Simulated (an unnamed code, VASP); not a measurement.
# Cross-check of Al27SO2 (SO2 on Al(111), bridge site) between VASP and the unnamed code

One calculation is typed for both programs; each brings its own data sets. How far apart do they land? The cell is taken from a series of runs on this material, whose earlier steps may have relaxed, scaled, displaced or heated it; both programs get it as it stands.

Main program and level: unnamed code; plane waves, with VASP 6.6.1 beside it; PBE with D3(BJ).

### Step 1. The starting structure

The cell holds 30 atoms: 27 Al, 1 S and 2 O. Cell: a = 8.591 Å, b = 8.591 Å, c = 23.867 Å, α = 90.0°, β = 90.0°, γ = 60.0°. Vacuum lies along c.

### Step 2. VASP: single point, PBE with D3(BJ)

With cell and atoms fixed, the geometry can't cause a difference; cores, projectors, grids and the points listed under the comparison can.

Lines of VASP's logs that name or quote its potential files are left out.

The input, INCAR:

```
SYSTEM = Al27SO2
PREC = Accurate
ENCUT = 520
EDIFF = 1E-06
NELM = 120
ISMEAR = -1
SIGMA = 0.05
LREAL = .FALSE.
ALGO = Normal
GGA = PE
IVDW = 12
NBANDS = 72
LORBIT = 11
LWAVE = .FALSE.
LCHARG = .FALSE.
ISIF = 2
LDIPOL = .TRUE.
IDIPOL = 3
DIPOL = 0.5 0.5 0.469
LVHAR = .TRUE.
LASPH = .TRUE.
GGA_COMPAT = .FALSE.
NELMDL = -8
KPAR = 4
```

The input, POSCAR:

```
Al27SO2
1.0
    8.5913473914      0.0000000000      0.0000000000
    4.2956736957      7.4403250937      0.0000000000
    0.0000000000      0.0000000000     23.8670731804
Al S O
27 1 2
Direct
    0.1111111100      0.1111111100      0.3561391854
    0.1111111100      0.4444444400      0.3561391854
    0.1111111100      0.7777777800      0.3561391854
    0.4444444400      0.1111111100      0.3561391854
    0.4444444400      0.4444444400      0.3561391854
    0.4444444400      0.7777777800      0.3561391854
    0.7777777800      0.1111111100      0.3561391854
    0.7777777800      0.4444444400      0.3561391854
    0.7777777800      0.7777777800      0.3561391854
    0.2185335174      0.2233899771      0.4557583822
    0.2215803940      0.5558151380      0.4505877495
    0.2214582112      0.8904300907      0.4553032336
    0.5559410324      0.2214602557      0.4508690596
    0.5559434362      0.5558188395      0.4505879349
    0.5579645657      0.8883505359      0.4501614566
    0.8914144901      0.2234039825      0.4557570679
    0.8877810641      0.5577838430      0.4508396228
    0.8870267537      0.8883500698      0.4501604641
    0.9842141491      0.9876747542      0.5479029827
    0.9864692992      0.3604221500      0.5526982309
    0.0032761459      0.6648576181      0.5459225913
    0.3614538912      0.9876750837      0.5479145858
    0.3353578115      0.3346755860      0.5460718411
    0.3360358724      0.6612820929      0.5457642316
    0.6656994513      0.0019507918      0.5465868018
    0.6633163755      0.3346807169      0.5460731030
    0.6652173385      0.6648654155      0.5459210379
    0.1410138053      0.0512618720      0.6212266424
    0.1798067474      0.9736287523      0.6780891732
    0.0333156068      0.2666593198      0.6236673335
```

The input, KPOINTS:

```
Automatic mesh
0
Gamma
12 12 1
0 0 0
```

Potentials, in the order of the species: Al, S and O (PBE family, release 64).

On the command line:

```
mpirun -np 4 vasp_std
```

Numbers of over 12 decimals in the logs are rounded to 6 here.

The program printed:

```text
[banner, memory and clock lines left out]
running    4 mpi-ranks, on    1 nodes
 distrk:  each k-point on    1 cores,    4 groups
 distr:  one band on    1 cores,    1 groups

 POSCAR found type information on POSCAR AlS O
 POSCAR found :  3 types and      30 ions
|                                                                             |
|               ----> ADVICE to this user running VASP <----                  |
|                                                                             |
|     You have a (more or less) 'large supercell' and for larger cells it     |
|     might be more efficient to use real-space projection operators.         |
|     Therefore, try LREAL= Auto in the INCAR file.                           |
|     Mind: For very accurate calculation, you might also keep the            |
|     reciprocal projection scheme (i.e. LREAL=.FALSE.).                      |
|                                                                             |

 LDA part: xc-table for (Slater+PW92), standard interpolation
 POSCAR, INCAR and KPOINTS ok, starting setup
 FFT: planning ... GRIDC
 FFT: planning ... GRID_SOFT
 FFT: planning ... GRID
 WAVECAR not read
 entering main loop
       N       E                     dE             d eps       ncg     rms          rms(c)
DAV:   1     0.503971583346E+03    0.50397E+03   -0.30168E+04 10704   0.972E+02
DAV:   2    -0.358418076052E+02   -0.53981E+03   -0.51251E+03 14496   0.184E+02
DAV:   3    -0.115288506905E+03   -0.79447E+02   -0.75758E+02 16608   0.642E+01
DAV:   4    -0.119658015663E+03   -0.43695E+01   -0.43269E+01 13496   0.164E+01
DAV:   5    -0.119863184962E+03   -0.20517E+00   -0.20502E+00 17080   0.374E+00
DAV:   6    -0.119867275849E+03   -0.40909E-02   -0.40903E-02 16512   0.529E-01
DAV:   7    -0.119867495410E+03   -0.21956E-03   -0.21955E-03 17456   0.102E-01
DAV:   8    -0.119867508147E+03   -0.12737E-04   -0.12737E-04 16648   0.192E-02    0.288E+01
DAV:   9    -0.113457304432E+03    0.64102E+01   -0.23979E+01 11896   0.172E+01    0.169E+01
DAV:  10    -0.116512457770E+03   -0.30552E+01   -0.90615E+00 12272   0.163E+01    0.759E+00
DAV:  11    -0.114580194833E+03    0.19323E+01   -0.13050E+01 12080   0.180E+01    0.400E+00
DAV:  12    -0.112794530307E+03    0.17857E+01   -0.91218E+00 12624   0.927E+00    0.158E+00
DAV:  13    -0.112834158408E+03   -0.39628E-01   -0.13076E+00 13136   0.320E+00    0.120E+00
DAV:  14    -0.112773099467E+03    0.61059E-01   -0.15017E-01 12928   0.127E+00    0.639E-01
[...]
DAV:  28    -0.112762527301E+03   -0.60203E-04   -0.13928E-05 13368   0.124E-02    0.709E-03
DAV:  29    -0.112762554583E+03   -0.27282E-04   -0.20779E-06 10168   0.699E-03    0.343E-03
DAV:  30    -0.112762583787E+03   -0.29203E-04   -0.10504E-05 12520   0.123E-02    0.578E-03
DAV:  31    -0.112762592174E+03   -0.83869E-05   -0.17913E-06 10952   0.729E-03    0.329E-03
DAV:  32    -0.112762597068E+03   -0.48942E-05   -0.15366E-06  9784   0.409E-03    0.133E-03
DAV:  33    -0.112762601231E+03   -0.41634E-05   -0.21197E-07  9152   0.153E-03    0.156E-03
DAV:  34    -0.112762605401E+03   -0.41700E-05   -0.29442E-07  8416   0.230E-03    0.453E-04
DAV:  35    -0.112762606328E+03   -0.92655E-06   -0.15827E-07  7368   0.121E-03
   1 F= -.11944187E+03 E0= -.11939588E+03  d E =-.919858E-01
```

From OUTCAR (step 2):

```text
ion  position               nearest neighbor table
   1  0.111  0.111  0.356-   4 2.86   7 2.86   2 2.86   6 2.86   8 2.86   3 2.86  12 2.88  16 2.89
                            10 2.89
   2  0.111  0.444  0.356-  11 2.79  17 2.81   5 2.86   8 2.86   1 2.86   4 2.86   9 2.86   3 2.86
                            10 2.89
   3  0.111  0.778  0.356-  11 2.79  18 2.80   6 2.86   9 2.86   7 2.86   1 2.86   5 2.86   2 2.86
                            12 2.89
   4  0.444  0.111  0.356-  15 2.79  13 2.80   1 2.86   2 2.86   5 2.86   6 2.86   9 2.86   7 2.86
                            10 2.91
   5  0.444  0.444  0.356-  11 2.80  14 2.80  13 2.80   2 2.86   4 2.86   3 2.86   7 2.86   8 2.86
                             6 2.86
   6  0.444  0.778  0.356-  14 2.79  15 2.80   3 2.86   1 2.86   4 2.86   9 2.86   8 2.86   5 2.86
                            12 2.89
   7  0.778  0.111  0.356-  18 2.79  13 2.80   1 2.86   8 2.86   3 2.86   9 2.86   5 2.86   4 2.86
                            16 2.91
   8  0.778  0.444  0.356-  14 2.79  17 2.81   2 2.86   7 2.86   1 2.86   5 2.86   6 2.86   9 2.86
                            16 2.89
   9  0.778  0.778  0.356-  15 2.78  18 2.78  17 2.79   3 2.86   7 2.86   2 2.86   4 2.86   6 2.86
                             8 2.86
  10  0.219  0.223  0.456-  23 2.74  16 2.81  22 2.82  12 2.85  17 2.86  11 2.87   1 2.89   2 2.89
                            20 2.89  13 2.89  15 2.90   4 2.91
  11  0.222  0.556  0.451-   2 2.79   3 2.79  21 2.80   5 2.80  24 2.80  23 2.81  17 2.86  18 2.87
                            10 2.87  13 2.87  14 2.87  12 2.88
  12  0.221  0.890  0.455-  24 2.75  19 2.83  22 2.83  10 2.85  16 2.85  14 2.88  11 2.88   1 2.88
                            15 2.88  18 2.88   6 2.89   3 2.89
  13  0.556  0.221  0.451-   7 2.80   4 2.80  23 2.80  26 2.80   5 2.80  25 2.81  15 2.85  18 2.85
                            11 2.87  14 2.87  10 2.89  16 2.89
  14  0.556  0.556  0.451-   8 2.79   6 2.79  27 2.80   5 2.80  24 2.80  26 2.81  17 2.86  15 2.87
                            16 2.87  13 2.87  11 2.87  12 2.88
  15  0.558  0.888  0.450-  22 2.75   9 2.78   4 2.79   6 2.80  27 2.83  18 2.83  25 2.83  17 2.84
                            13 2.85  14 2.87  12 2.88  10 2.90
  16  0.891  0.223  0.456-  26 2.74  10 2.81  19 2.82  12 2.85  17 2.86  14 2.87   1 2.89   8 2.89
                            20 2.89  13 2.89  18 2.90   7 2.91
  17  0.888  0.558  0.451-   9 2.79   2 2.81   8 2.81  27 2.81  21 2.81  18 2.84  15 2.84  20 2.84
                            11 2.86  14 2.86  16 2.86  10 2.86
  18  0.887  0.888  0.450-  19 2.75   9 2.78   7 2.79   3 2.80  21 2.83  15 2.83  25 2.83  17 2.84
                            13 2.85  11 2.87  12 2.88  16 2.90
  19  0.984  0.988  0.548-  28 2.43  25 2.68  21 2.70  18 2.75  16 2.82  12 2.83  26 2.88  24 2.92
                            20 3.21  22 3.24
  20  0.986  0.360  0.553-  30 1.83  21 2.70  27 2.70  28 2.82  17 2.84  10 2.89  16 2.89  23 2.90
                            26 2.90  22 3.21  19 3.21
  21  0.003  0.665  0.546-  20 2.70  19 2.70  11 2.80  17 2.81  18 2.83  24 2.84  23 2.84  25 2.90
                            27 2.90
  22  0.361  0.988  0.548-  28 2.43  25 2.68  27 2.70  15 2.75  10 2.82  12 2.83  23 2.88  24 2.92
                            20 3.21  19 3.24
  23  0.335  0.335  0.546-  10 2.74  13 2.80  24 2.81  11 2.81  26 2.82  21 2.84  25 2.85  22 2.88
                            20 2.90
  24  0.336  0.661  0.546-  12 2.75  14 2.80  11 2.80  26 2.81  23 2.81  21 2.84  27 2.84  22 2.92
                            19 2.92
  25  0.666  0.002  0.547-  19 2.68  22 2.68  13 2.81  18 2.83  15 2.83  23 2.85  26 2.85  27 2.90
                            21 2.90
  26  0.663  0.335  0.546-  16 2.74  13 2.80  24 2.81  14 2.81  23 2.82  27 2.84  25 2.85  19 2.88
                            20 2.90
  27  0.665  0.665  0.546-  20 2.70  22 2.70  14 2.80  17 2.81  15 2.83  24 2.84  26 2.84  25 2.90
                            21 2.90
  28  0.141  0.051  0.621-  29 1.47  30 1.60  19 2.43  22 2.43  20 2.82
  29  0.180  0.974  0.678-  28 1.47
  30  0.033  0.267  0.624-  28 1.60  20 1.83

  LATTYP: Found a hexagonal cell.
 ALAT       =     8.5913473914
 C/A-ratio  =     2.7780360976

 Subroutine GETGRP returns: Found  1 space group operations
 (whereof  1 operations were pure point group operations)

The static configuration has the point symmetry C_1 .

 Found     74 irreducible k-points:

   k-points           NKPTS =     74   k-points in BZ     NKDIM =     74   number of bands    NBANDS=     72

   dimension x,y,z NGX =    64 NGY =   64 NGZ =  180
   dimension x,y,z NGXF=   128 NGYF=  128 NGZF=  360

   ENCUT  =  520.0 eV  38.22 Ry    6.18 a.u.  15.97 15.97 44.38*2*pi/ulx,y,z

   NELECT =      99.0000    total number of electrons

 k-points in reciprocal lattice and weights: Automatic mesh
   0.00000000  0.00000000  0.00000000       0.007
   0.08333333  0.00000000  0.00000000       0.014
   0.08333333  0.08333333  0.00000000       0.014
[...]
-0.16666667  0.16666667  0.00000000       0.014
   0.41666667  0.16666667  0.00000000       0.014
   0.25000000  0.41666667  0.00000000       0.014
  -0.16666667  0.25000000  0.00000000       0.014
   0.25000000 -0.16666667  0.00000000       0.014
[...]
0.41666667 -0.33333333  0.00000000       0.014
  -0.33333333  0.33333333  0.00000000       0.014

 dipolmoment           0.000000      0.000000      0.456217 electrons x Angstroem

 average (electrostatic) potential at core
       1 -81.3762       2 -81.2880       3 -81.2931       4 -81.2862       5 -81.2634
       6 -81.2931       7 -81.2862       8 -81.2880       9 -81.2989      10 -81.2845
      11 -81.1813      12 -81.2755      13 -81.2019      14 -81.1813      15 -81.1840
      16 -81.2845      17 -81.1881      18 -81.1840      19 -81.3184      20 -81.4342
      21 -81.2286      22 -81.3186      23 -81.2572      24 -81.2327      25 -81.2618
      26 -81.2572      27 -81.2286      28 -95.4554      29 -76.7001      30 -77.4345

 E-fermi :  -0.6136

 k-point     1 :       0.0000    0.0000    0.0000
  band No.  band energies     occupation
    ...
     50      -0.9237      1.99595
     51      -0.7934      1.94658
     52      -0.7733      1.92127
     53      -0.7608      1.89991
     54      -0.5663      0.55933
     55      -0.3824      0.01945
     56      -0.2023      0.00054
     57       0.5353      0.00000
     58       0.6489      0.00000
     59       0.6676      0.00000
    ...

 k-point     2 :       0.0833    0.0000    0.0000
  band No.  band energies     occupation
    ...
     48      -1.1580      1.99996
     49      -1.0314      1.99953
     50      -0.8851      1.99126
     51      -0.6850      1.61335
     52      -0.6590      1.42477
     53      -0.4092      0.03301
     54      -0.3662      0.01410
     55      -0.1586      0.00022
     56      -0.0602      0.00003
     57       0.0159      0.00001
    ...

 k-point     3 :       0.0833    0.0833    0.0000
  band No.  band energies     occupation
    ...
     48      -1.1580      1.99996
     49      -1.0314      1.99953
     50      -0.8850      1.99126
     51      -0.6850      1.61337
     52      -0.6590      1.42500
     53      -0.4092      0.03299
     54      -0.3663      0.01411
     55      -0.1586      0.00022
     56      -0.0602      0.00003
     57       0.0159      0.00001
    ...

 Edisp (eV)   -6.67927

  Total     -12.09751   -12.15472     2.26648    -0.00044     0.11667    -0.00007
  in kB     -12.70440   -12.76448     2.38018    -0.00046     0.12252    -0.00007
  external pressure =       -7.70 kB  Pullay stress =        0.00 kB

  energy-cutoff  :      520.00
  volume of cell :     1525.64
      direct lattice vectors                 reciprocal lattice vectors
     8.591347391  0.000000000  0.000000000     0.116396178 -0.067201365  0.000000000
     4.295673696  7.440325094  0.000000000     0.000000000  0.134402729  0.000000000
     0.000000000  0.000000000 23.867073180     0.000000000  0.000000000  0.041898728

 POSITION                                       TOTAL-FORCE (eV/Angst)
 -----------------------------------------------------------------------------------
      1.43189      0.82670      8.50000         0.000007     -0.001963      0.184417
      2.86378      3.30681      8.50000         0.000613     -0.026292     -0.064235
      4.29567      5.78692      8.50000         0.029226      0.011218     -0.050257
      4.29567      0.82670      8.50000        -0.043777      0.034108     -0.053863
      5.72756      3.30681      8.50000         0.000031     -0.010958     -0.153970
      7.15946      5.78692      8.50000        -0.029138      0.011187     -0.050239
      7.15946      0.82670      8.50000         0.043880      0.034132     -0.053892
      8.59135      3.30681      8.50000        -0.000552     -0.026256     -0.064242
     10.02324      5.78692      8.50000         0.000017     -0.031248     -0.199147
      2.83711      1.66209     10.87762        -0.019590     -0.026908     -0.049711
      4.29127      4.13545     10.75421        -0.003446     -0.011317      0.002560
      5.72762      6.62509     10.86676        -0.000004      0.050869     -0.047819
      5.72760      1.64774     10.76092         0.000038      0.007261      0.014424
      7.16392      4.13547     10.75422         0.003453     -0.011361      0.002546
      8.60973      6.60962     10.74404        -0.026007      0.017758      0.014009
      8.61812      1.66220     10.87759         0.019549     -0.027073     -0.049710
     10.02329      4.15009     10.76022         0.000022     -0.019845     -0.004738
     11.43682      6.60961     10.74401         0.025931      0.017707      0.013814
     12.69845      7.34862     13.07684         0.000739      0.002823      0.051656
     10.02336      2.68166     13.19129        -0.000119      0.007108      0.073904
      2.88416      4.94676     13.02957         0.002285     -0.000800      0.059468
      7.34811      7.34862     13.07712        -0.000803      0.002855      0.051258
      4.31883      2.49010     13.03314         0.008216      0.004576      0.074280
      5.72765      4.92015     13.02579        -0.000069     -0.007651      0.082382
      5.72764      0.01451     13.04543        -0.000130      0.001381      0.057303
      7.13646      2.49013     13.03317        -0.008351      0.004564      0.074055
      8.57116      4.94681     13.02954        -0.002321     -0.000999      0.059571
      1.43170      0.38140     14.82686         0.000430     -0.032967      0.203341
      5.72717      7.24411     16.18400         0.000157      0.068646     -0.144507
      1.43171      1.98403     14.88511        -0.000285     -0.040553     -0.032658
 -----------------------------------------------------------------------------------
    total drift:                               -0.000192      0.000981      0.000202

  FREE ENERGIE OF THE ION-ELECTRON SYSTEM (eV)
  ---------------------------------------------------
  free  energy   TOTEN  =      -119.4418716478 eV

  energy  without entropy=     -119.3498858534  energy(sigma->0) =     -119.39587875

 vacuum level on the upper side and lower side of the slab         4.643         3.352

 total charge
# of ion       s       p       d       tot
------------------------------------------
    1        0.455   0.300   0.000   0.756
    2        0.452   0.311   0.000   0.763
    3        0.453   0.310   0.000   0.763
    4        0.452   0.311   0.000   0.763
    5        0.452   0.314   0.000   0.765
    6        0.453   0.310   0.000   0.763
    7        0.452   0.311   0.000   0.763
    8        0.452   0.311   0.000   0.763
    9        0.449   0.316   0.000   0.765
   10        0.431   0.336   0.000   0.767
   11        0.429   0.353   0.000   0.782
   12        0.431   0.338   0.000   0.768
   13        0.429   0.350   0.000   0.780
   14        0.429   0.353   0.000   0.782
   15        0.431   0.353   0.000   0.784
   16        0.431   0.336   0.000   0.767
   17        0.432   0.351   0.000   0.783
   18        0.431   0.353   0.000   0.784
   19        0.431   0.346   0.000   0.777
   20        0.402   0.352   0.000   0.754
   21        0.448   0.332   0.000   0.780
   22        0.431   0.346   0.000   0.777
   23        0.448   0.325   0.000   0.773
   24        0.450   0.324   0.000   0.774
   25        0.447   0.332   0.000   0.778
   26        0.448   0.325   0.000   0.773
   27        0.448   0.332   0.000   0.780
   28        1.320   2.250   0.000   3.570
   29        1.603   3.450   0.000   5.053
   30        1.586   3.491   0.000   5.077
--------------------------------------------------
tot         16.407  18.124   0.000  34.531

[... 3 further parts left out ...]
```

(Continued in part 2 of 2.)

[Lines on the potential files, build, host, timing and source positions are cut from VASP's logs without a mark.]

[Logs are printed without paths, hosts, clocks, repeated set-up lines and the standing remarks that a program may print on its own settings, such as how far it seeks lower states.]

[Hosts, paths, dates, database ids (printed as entryN), source tags and the programs' standing remarks are cut or masked in the printed files.]

[VASP runs that did not converge can be left out without a line of their own.]
